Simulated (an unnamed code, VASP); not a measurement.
# Te2Mo in two plane-wave programs, part 2 of 3

Wanted: the spread between two codes on one cell, functional and k mesh. The cell is taken from a series of runs on this material, whose earlier steps may have relaxed, scaled, displaced or heated it; both programs get it as it stands.

VASP 6.6.1 and the unnamed code.

So far: Starting point; the unnamed code: zone-centre phonons, PBEsol, pair 1.

### Step 3. VASP: zone-centre phonons, PBEsol, pair 1

Level of this step: PBEsol, no spin polarisation; plane waves and PAW (Mo_sv, Te) (VASP).

The same cell, functional and mesh now go to VASP, with its own data sets.

Lines of VASP's logs that name or quote its potential files are left out.

INCAR reads:

```
SYSTEM = Te2Mo
PREC = Accurate
ENCUT = 500
EDIFF = 1E-08
NELM = 120
ISMEAR = 0
SIGMA = 0.01
LREAL = .FALSE.
ALGO = Normal
GGA = PS
NBANDS = 19
LASPH = .TRUE.
LORBIT = 11
LWAVE = .FALSE.
LCHARG = .FALSE.
ISIF = 2
IBRION = 8
GGA_COMPAT = .FALSE.
EFERMI = MIDGAP
NELMDL = -8
KPAR = 2
```

POSCAR reads:

```
Te2Mo
1.0
    3.5607956091      0.0000000000      0.0000000000
   -1.7803978045      3.0837394551      0.0000000000
    0.0000000000      0.0000000000     31.0000000000
Mo Te
1 2
Direct
    0.3333333333      0.6666666667      0.3225806452
    0.6666666666      0.3333333334      0.3799057035
    0.6666666666      0.3333333334      0.2652555868
```

KPOINTS reads:

```
Automatic mesh
0
Gamma
9 9 1
0 0 0
```

The projector-augmented-wave data sets are Mo_sv and Te (PBE family, release 64).

Run with:

```console
mpirun -np 2 vasp_std
```

Numbers of over 12 decimals in the logs are rounded to 6 here.

What it wrote:

```text
[banner, memory and clock lines left out]
running    2 mpi-ranks, on    1 nodes
 distrk:  each k-point on    1 cores,    2 groups
 distr:  one band on    1 cores,    1 groups

 POSCAR found type information on POSCAR MoTe
 POSCAR found :  2 types and       3 ions
|                                                                             |
|               ----> ADVICE to this user running VASP <----                  |
|                                                                             |
|     You enforced a specific xc type in the INCAR file but a different       |
|     [... a line on the potential file left out ...]
|     I HOPE YOU KNOW WHAT YOU ARE DOING!                                     |
|                                                                             |

 LDA part: xc-table for (Slater+PW92), standard interpolation
 POSCAR, INCAR and KPOINTS ok, starting setup
 FFT: planning ... GRIDC
 FFT: planning ... GRID_SOFT
 FFT: planning ... GRID
 WAVECAR not read
 entering main loop
       N       E                     dE             d eps       ncg     rms          rms(c)
DAV:   1     0.136605857919E+03    0.13661E+03   -0.11694E+04   648   0.948E+02
DAV:   2    -0.851545703343E+01   -0.14512E+03   -0.14252E+03   633   0.192E+02
DAV:   3    -0.201450367914E+02   -0.11630E+02   -0.11559E+02   666   0.486E+01
DAV:   4    -0.203613440271E+02   -0.21631E+00   -0.21588E+00   651   0.691E+00
DAV:   5    -0.203635565631E+02   -0.22125E-02   -0.22123E-02   600   0.808E-01
DAV:   6    -0.203636241072E+02   -0.67544E-04   -0.67543E-04   681   0.112E-01
DAV:   7    -0.203636248919E+02   -0.78478E-06   -0.78455E-06   625   0.126E-02
DAV:   8    -0.203636249177E+02   -0.25719E-07   -0.25316E-07   703   0.161E-03    0.158E+01
DAV:   9    -0.199106427009E+02    0.45298E+00   -0.53661E+00   473   0.131E+01    0.637E+00
DAV:  10    -0.198692044327E+02    0.41438E-01   -0.51652E+00   474   0.110E+01    0.474E+00
DAV:  11    -0.195905798841E+02    0.27862E+00   -0.13034E+00   474   0.597E+00    0.141E+00
DAV:  12    -0.195921226495E+02   -0.15428E-02   -0.11269E-01   560   0.181E+00    0.863E-01
DAV:  13    -0.195858285031E+02    0.62941E-02   -0.30543E-02   503   0.101E+00    0.224E-01
DAV:  14    -0.195857680844E+02    0.60419E-04   -0.99299E-04   574   0.191E-01    0.103E-01
[...]
DAV:  24    -0.195865267395E+02   -0.25906E-05   -0.39300E-08   474   0.721E-04    0.423E-04
DAV:  25    -0.195865282845E+02   -0.15449E-05   -0.18014E-08   442   0.481E-04    0.284E-04
DAV:  26    -0.195865292788E+02   -0.99432E-06   -0.87809E-09   401   0.247E-04    0.270E-04
DAV:  27    -0.195865295022E+02   -0.22344E-06    0.23031E-09   421   0.993E-05    0.161E-04
DAV:  28    -0.195865296395E+02   -0.13721E-06    0.18436E-09   358   0.175E-04    0.842E-05
DAV:  29    -0.195865296624E+02   -0.22922E-07    0.30413E-09   313   0.419E-05    0.601E-05
DAV:  30    -0.195865296739E+02   -0.11479E-07    0.30812E-09   297   0.322E-05    0.140E-05
DAV:  31    -0.195865296759E+02   -0.20714E-08    0.31209E-09   294   0.164E-05
   1 F= -.19586530E+02 E0= -.19586530E+02  d E =0.000000E+00
 Linear response reoptimize wavefunctions to high precision
DAV:   1    -0.195865296773E+02   -0.13388E-08    0.31302E-09   300   0.889E-06
DAV:   2    -0.195865296773E+02   -0.18190E-11    0.31512E-09   294   0.335E-06
DAV:   3    -0.195865296772E+02    0.10004E-09    0.31332E-09   285   0.175E-06
 Linear response DOF=           4
 Linear response progress:
  Degree of freedom:   1/  4
       N       E                     dE             d eps       ncg     rms          rms(c)
RMM:   1    -0.782956145134E+00   -0.78296E+00    0.42099E+00  1667   0.208E+01
RMM:   2    -0.580785287312E+00    0.20217E+00   -0.30865E-01  2361   0.369E+00    0.130E-01
RMM:   3    -0.581097536779E+00   -0.31225E-03   -0.67384E-03  2954   0.520E-01    0.668E-02
RMM:   4    -0.580445201705E+00    0.65234E-03   -0.50593E-04  3346   0.140E-01    0.270E-02
RMM:   5    -0.580274669972E+00    0.17053E-03   -0.71504E-05  3447   0.437E-02    0.478E-03
RMM:   6    -0.580319906617E+00   -0.45237E-04   -0.24274E-05  3332   0.150E-02    0.185E-03
RMM:   7    -0.580330794496E+00   -0.10888E-04   -0.11895E-05  3507   0.628E-03    0.120E-03
RMM:   8    -0.580339054917E+00   -0.82604E-05   -0.45905E-06  3385   0.314E-03    0.833E-04
RMM:   9    -0.580347285107E+00   -0.82302E-05   -0.25541E-06  3259   0.182E-03    0.102E-04
RMM:  10    -0.580346547569E+00    0.73754E-06   -0.14077E-06  3674   0.890E-04    0.500E-05
RMM:  11    -0.580346635804E+00   -0.88235E-07   -0.86595E-07  3739   0.467E-04    0.406E-05
RMM:  12    -0.580346983945E+00   -0.34814E-06   -0.34471E-07  3439   0.296E-04    0.153E-05
RMM:  13    -0.580347292487E+00   -0.30854E-06   -0.38212E-07  3522   0.183E-04    0.119E-05
RMM:  14    -0.580347455982E+00   -0.16349E-06   -0.17059E-07  3638   0.119E-04    0.636E-06
RMM:  15    -0.580347729313E+00   -0.27333E-06   -0.68074E-08  3375   0.937E-05    0.411E-06
RMM:  16    -0.580347623629E+00    0.10568E-06   -0.61382E-08  3137   0.638E-05    0.418E-06
RMM:  17    -0.580347612358E+00    0.11271E-07   -0.64480E-08  3346   0.468E-05    0.358E-06
RMM:  18    -0.580347650309E+00   -0.37951E-07   -0.29010E-08  3344   0.403E-05    0.159E-06
RMM:  19    -0.580347674280E+00   -0.23971E-07   -0.25372E-08  3410   0.354E-05    0.110E-06
RMM:  20    -0.580347696418E+00   -0.22138E-07   -0.17543E-08  3390   0.327E-05    0.643E-07
RMM:  21    -0.580347707606E+00   -0.11188E-07   -0.13635E-08  2889   0.304E-05    0.679E-07
RMM:  22    -0.580347697495E+00    0.10111E-07   -0.41821E-09  2063   0.291E-05    0.624E-07
RMM:  23    -0.580347695713E+00    0.17817E-08   -0.90817E-09  1894   0.284E-05    0.593E-07
 first order change of Fermi-energy  -0.32499E-03
 force on displaced ion       1 direction 1 : -14.186  -0.001   0.000
 Linear response progress:
  Degree of freedom:   2/  4
       N       E                     dE             d eps       ncg     rms          rms(c)
RMM:   1    -0.912778988789E+00   -0.91278E+00    0.46959E+00   516   0.211E+01
RMM:   2    -0.717631361940E+00    0.19515E+00   -0.31749E-01   681   0.342E+00    0.142E-01
RMM:   3    -0.717199298749E+00    0.43206E-03   -0.47564E-03   781   0.460E-01    0.783E-02
RMM:   4    -0.716309979735E+00    0.88932E-03   -0.30304E-04   880   0.119E-01    0.502E-02
RMM:   5    -0.715909899308E+00    0.40008E-03   -0.17387E-05   925   0.372E-02    0.164E-02
RMM:   6    -0.715896500403E+00    0.13399E-04   -0.13209E-06   845   0.120E-02    0.429E-03
RMM:   7    -0.715904967927E+00   -0.84675E-05    0.83519E-06   849   0.442E-03    0.203E-03
RMM:   8    -0.715901396817E+00    0.35711E-05    0.96392E-07   889   0.162E-03    0.103E-03
RMM:   9    -0.715897493622E+00    0.39032E-05   -0.56789E-07   856   0.124E-03    0.407E-04
RMM:  10    -0.715898175545E+00   -0.68192E-06    0.78538E-07   873   0.549E-04    0.135E-04
RMM:  11    -0.715898997967E+00   -0.82242E-06    0.15242E-07   828   0.379E-04    0.848E-05
RMM:  12    -0.715899029133E+00   -0.31167E-07   -0.28649E-07   877   0.227E-04    0.397E-05
RMM:  13    -0.715899004118E+00    0.25015E-07    0.20875E-07   839   0.203E-04    0.184E-05
RMM:  14    -0.715898930690E+00    0.73428E-07   -0.63248E-08   908   0.925E-05    0.192E-05
RMM:  15    -0.715898996278E+00   -0.65588E-07    0.12909E-07   867   0.778E-05    0.565E-06
RMM:  16    -0.715898981178E+00    0.15100E-07    0.35187E-08   879   0.501E-05    0.472E-06
RMM:  17    -0.715898997311E+00   -0.16133E-07   -0.29908E-08   847   0.531E-05    0.213E-06
RMM:  18    -0.715899009867E+00   -0.12555E-07   -0.39390E-08   802   0.405E-05    0.205E-06
RMM:  19    -0.715899009202E+00    0.66481E-09    0.12688E-08   790   0.413E-05    0.657E-07
 first order change of Fermi-energy   0.32346E-04
 force on displaced ion       1 direction 3 :   0.000  -0.000 -22.010
 Linear response progress:
  Degree of freedom:   3/  4
       N       E                     dE             d eps       ncg     rms          rms(c)
RMM:   1    -0.411509086514E-01   -0.41151E-01   -0.50975E-03  3860   0.953E-01
RMM:   2    -0.377702306378E-01    0.33807E-02   -0.41827E-03  2652   0.308E-01    0.761E-02
RMM:   3    -0.378193409338E-01   -0.49110E-04   -0.27253E-04  2690   0.789E-02    0.438E-02
RMM:   4    -0.378205978274E-01   -0.12569E-05   -0.18848E-05  2737   0.240E-02    0.270E-02
RMM:   5    -0.378264985238E-01   -0.59007E-05   -0.69914E-06  2611   0.166E-02    0.301E-03
RMM:   6    -0.378191360046E-01    0.73625E-05   -0.43126E-07  2850   0.419E-03    0.833E-04
RMM:   7    -0.378167087999E-01    0.24272E-05    0.11771E-07  2892   0.109E-03    0.668E-04
RMM:   8    -0.378161873693E-01    0.52143E-06    0.47495E-08  2756   0.340E-04    0.273E-04
RMM:   9    -0.378160365909E-01    0.15078E-06    0.22651E-08  2659   0.191E-04    0.620E-05
RMM:  10    -0.378160382701E-01   -0.16792E-08   -0.22517E-09  3024   0.683E-05    0.280E-05
 first order change of Fermi-energy   0.15535E-03
 force on displaced ion       2 direction 1 :  -6.763   0.001   0.001
 Linear response progress:
  Degree of freedom:   4/  4
       N       E                     dE             d eps       ncg     rms          rms(c)
RMM:   1    -0.894091444626E-01   -0.89409E-01    0.20515E-02  1107   0.108E+00
RMM:   2    -0.848708024321E-01    0.45383E-02   -0.58322E-03   778   0.340E-01    0.183E-01
RMM:   3    -0.847557298390E-01    0.11507E-03   -0.10048E-03   719   0.170E-01    0.173E-01
RMM:   4    -0.846942904108E-01    0.61439E-04   -0.14730E-04   711   0.713E-02    0.118E-01
RMM:   5    -0.847377675216E-01   -0.43477E-04   -0.10176E-04   707   0.587E-02    0.104E-01
RMM:   6    -0.847072036280E-01    0.30564E-04   -0.96639E-05   708   0.599E-02    0.990E-03
RMM:   7    -0.847107651341E-01   -0.35615E-05   -0.88689E-06   815   0.155E-02    0.909E-03
RMM:   8    -0.847090420799E-01    0.17231E-05   -0.79023E-07   783   0.405E-03    0.153E-02
RMM:   9    -0.847155102720E-01   -0.64682E-05   -0.13727E-06   735   0.611E-03    0.484E-03
RMM:  10    -0.847161170348E-01   -0.60676E-06   -0.93687E-09   770   0.134E-03    0.361E-03
RMM:  11    -0.847172915199E-01   -0.11745E-05    0.34347E-08   773   0.427E-04    0.276E-03
RMM:  12    -0.847226623271E-01   -0.53708E-05   -0.69237E-08   766   0.842E-04    0.103E-03
RMM:  13    -0.847230788696E-01   -0.41654E-06   -0.39357E-07   790   0.256E-04    0.676E-04
RMM:  14    -0.847243599373E-01   -0.12811E-05   -0.14219E-07   866   0.419E-04    0.373E-04
RMM:  15    -0.847246372228E-01   -0.27729E-06   -0.15297E-07   805   0.103E-04    0.402E-04
RMM:  16    -0.847249509604E-01   -0.31374E-06   -0.21967E-07   850   0.238E-04    0.615E-05
RMM:  17    -0.847249860067E-01   -0.35046E-07   -0.21573E-07   874   0.875E-05    0.513E-05
RMM:  18    -0.847249861771E-01   -0.17036E-09   -0.28857E-07   833   0.770E-05    0.460E-05
RMM:  19    -0.847249880933E-01   -0.19162E-08   -0.95088E-08   858   0.397E-05    0.472E-05
 first order change of Fermi-energy   0.13091E+01
 force on displaced ion       2 direction 3 :  -0.000  -0.000 -12.584
 Linear response finished
```

Hardware: 2 MPI ranks of Intel Xeon 6975P-C (Granite Rapids), shared host.

Parts of OUTCAR (step 3):

```text
ion  position               nearest neighbor table
   1  0.333  0.667  0.323-   2 2.72   2 2.72   2 2.72   3 2.72   3 2.72   3 2.72
   2  0.667  0.333  0.380-   1 2.72   1 2.72   1 2.72   3 3.55
   3  0.667  0.333  0.265-   1 2.72   1 2.72   1 2.72   2 3.55

  LATTYP: Found a hexagonal cell.
 ALAT       =     3.5607956091
 C/A-ratio  =     8.7059195200

 Subroutine GETGRP returns: Found 12 space group operations
 (whereof  6 operations were pure point group operations)

The static configuration has the point symmetry C_3v.
 The point group associated with its full space group is D_3h.

 Found     12 irreducible k-points:

   k-points           NKPTS =     12   k-points in BZ     NKDIM =     12   number of bands    NBANDS=     19

   dimension x,y,z NGX =    28 NGY =   28 NGZ =  240
   dimension x,y,z NGXF=    56 NGYF=   56 NGZF=  480

   ENCUT  =  500.0 eV  36.75 Ry    6.06 a.u.   6.49  6.49 56.52*2*pi/ulx,y,z

   NELECT =      26.0000    total number of electrons

 k-points in reciprocal lattice and weights: Automatic mesh
   0.00000000  0.00000000  0.00000000       0.012
   0.11111111  0.00000000  0.00000000       0.074
   0.22222222  0.00000000  0.00000000       0.074
   0.33333333 -0.00000000  0.00000000       0.074
   0.44444444  0.00000000  0.00000000       0.074
   0.11111111  0.11111111  0.00000000       0.074
   0.22222222  0.11111111  0.00000000       0.148
   0.33333333  0.11111111  0.00000000       0.148
   0.44444444  0.11111111  0.00000000       0.074
   0.22222222  0.22222222  0.00000000       0.074
   0.33333333  0.22222222  0.00000000       0.148
   0.33333333  0.33333333  0.00000000       0.025

 average (electrostatic) potential at core
       1 -83.3360       2 -95.9901       3 -95.9901

  Total       -1.3589799     -1.3589799      0.1019415     -0.0000000      0.0000000     -0.0000000
  in kB       -6.3964233     -6.3964233      0.4798163     -0.0000000      0.0000000     -0.0000000
  external PRESSURE =      -4.1043434 kB  Pullay stress =       0.0000000 kB

  energy-cutoff  :      500.00
  volume of cell :      340.40
      direct lattice vectors                 reciprocal lattice vectors
     3.560795609  0.000000000  0.000000000     0.280836114  0.162140806  0.000000000
    -1.780397804  3.083739455  0.000000000     0.000000000  0.324281612  0.000000000
     0.000000000  0.000000000 31.000000000     0.000000000  0.000000000  0.032258065

 POSITION                                       TOTAL-FORCE (eV/Angst)
 -----------------------------------------------------------------------------------
     -0.00000      2.05583     10.00000        -0.000000     -0.000000     -0.000000
      1.78040      1.02791     11.77708         0.000000      0.000000      0.030977
      1.78040      1.02791      8.22292         0.000000      0.000000     -0.030977
 -----------------------------------------------------------------------------------
    total drift:                                0.000001     -0.000000      0.000014

 Eigenvectors and eigenvalues of the dynamical matrix
 ----------------------------------------------------

   1 f  =    8.784019 THz    55.191617 2PiTHz  293.003323 cm-1    36.327766 meV
             X         Y         Z           dx          dy          dz
     -0.000000  2.055826 10.000000    -0.000000    0.000000    0.852445
      1.780398  1.027913 11.777077     0.000000   -0.000000   -0.369688
      1.780398  1.027913  8.222923     0.000000   -0.000000   -0.369688

   2 f  =    7.050592 THz    44.300177 2PiTHz  235.182439 cm-1    29.158893 meV
             X         Y         Z           dx          dy          dz
     -0.000000  2.055826 10.000000    -0.806881   -0.275502    0.000000
      1.780398  1.027913 11.777077     0.349667    0.119390   -0.000000
      1.780398  1.027913  8.222923     0.349667    0.119390    0.000000

   3 f  =    7.050592 THz    44.300177 2PiTHz  235.182439 cm-1    29.158893 meV
             X         Y         Z           dx          dy          dz
     -0.000000  2.055826 10.000000     0.275502   -0.806881    0.000000
      1.780398  1.027913 11.777077    -0.119390    0.349667   -0.000000
      1.780398  1.027913  8.222923    -0.119390    0.349667   -0.000000

   4 f  =    5.207265 THz    32.718211 2PiTHz  173.695662 cm-1    21.535508 meV
             X         Y         Z           dx          dy          dz
     -0.000000  2.055826 10.000000     0.000000    0.000000   -0.000000
      1.780398  1.027913 11.777077    -0.000000   -0.000000   -0.707107
      1.780398  1.027913  8.222923     0.000000    0.000000    0.707107

   5 f  =    3.512049 THz    22.066852 2PiTHz  117.149331 cm-1    14.524659 meV
             X         Y         Z           dx          dy          dz
     -0.000000  2.055826 10.000000     0.000000    0.000000   -0.000000
      1.780398  1.027913 11.777077    -0.669176   -0.228481   -0.000000
      1.780398  1.027913  8.222923     0.669176    0.228481   -0.000000

   6 f  =    3.512049 THz    22.066852 2PiTHz  117.149331 cm-1    14.524659 meV
             X         Y         Z           dx          dy          dz
     -0.000000  2.055826 10.000000     0.000000   -0.000000    0.000000
      1.780398  1.027913 11.777077    -0.228481    0.669176    0.000000
      1.780398  1.027913  8.222923     0.228481   -0.669176    0.000000

   7 f/i=    0.001117 THz     0.007020 2PiTHz    0.037266 cm-1     0.004620 meV
             X         Y         Z           dx          dy          dz
     -0.000000  2.055826 10.000000    -0.000000   -0.000000    0.522817
      1.780398  1.027913 11.777077    -0.000000   -0.000000    0.602770
      1.780398  1.027913  8.222923    -0.000000   -0.000000    0.602770

   8 f/i=    0.001444 THz     0.009075 2PiTHz    0.048175 cm-1     0.005973 meV
             X         Y         Z           dx          dy          dz
     -0.000000  2.055826 10.000000     0.353235    0.385055    0.000000
      1.780398  1.027913 11.777077     0.407557    0.444271    0.000000
      1.780398  1.027913  8.222923     0.407557    0.444271    0.000000

   9 f/i=    0.001444 THz     0.009075 2PiTHz    0.048175 cm-1     0.005973 meV
             X         Y         Z           dx          dy          dz
     -0.000000  2.055826 10.000000    -0.385055    0.353235    0.000000
      1.780398  1.027913 11.777077    -0.444271    0.407557    0.000000
      1.780398  1.027913  8.222923    -0.444271    0.407557    0.000000

 ELASTIC MODULI CONTR FROM IONIC RELAXATION (kBar)
 Direction    XX          YY          ZZ          XY          YZ          ZX
 --------------------------------------------------------------------------------
 XX         -70.5656    -41.9797   -153.5968     -0.0000     -0.0000      0.0000
 YY         -41.9797    -70.5656   -153.5968     -0.0000     -0.0000     -0.0000
 ZZ        -153.5968   -153.5968   -419.2442     -0.0000     -0.0000     -0.0000
 XY          -0.0000     -0.0000     -0.0000    -14.2930     -0.0000     -0.0000
 YZ          -0.0000     -0.0000     -0.0000     -0.0000   -207.8517     -0.0000
 ZX           0.0000     -0.0000     -0.0000     -0.0000     -0.0000   -150.1824
 --------------------------------------------------------------------------------
```

### Step 4. Comparison

Known differences besides the potentials themselves: fixed occupations in the unnamed code, narrow Gaussian smearing in VASP; the unnamed code cuts the interaction across the vacuum, VASP repeats the sheet without a dipole correction; the data sets hold 46 valence electrons in the unnamed code (on its PAW soft_1 files) and 26 in VASP; the cutoff is 420 eV in the unnamed code and 500 eV in VASP; the unnamed code makes its cores anew for this functional, VASP keeps those of its PBE data sets. Total energies have different zeros and are not compared.

The two programs side by side:

| quantity | unnamed code | VASP | difference |
| --- | --- | --- | --- |
| optical mode 1 to 2 (cm⁻¹) | 117.1 | 117.1 | -0.04 % |
| optical mode 3 (cm⁻¹) | 173.0 | 173.7 | -0.42 % |
| optical mode 4 to 5 (cm⁻¹) | 235.0 | 235.2 | -0.06 % |
| optical mode 6 (cm⁻¹) | 292.1 | 293.0 | -0.31 % |

Modes are paired by rising frequency, not by their patterns, so a pair may set unlike modes beside each other; they are those without the splitting of longitudinal modes. Where the cell holds vacuum, a pressure given here is an average over it and none of the material.

(Continued in part 3 of 3.)

[Lines on the potential files, build, host, timing and source positions are cut from VASP's logs without a mark.]

[Logs are printed without paths, hosts, clocks, repeated set-up lines and the standing remarks that a program may print on its own settings, such as how far it seeks lower states.]

[Hosts, paths, dates, database ids (printed as entryN), source tags and the programs' standing remarks are cut or masked in the printed files.]

[VASP runs that did not converge can be left out without a line of their own.]
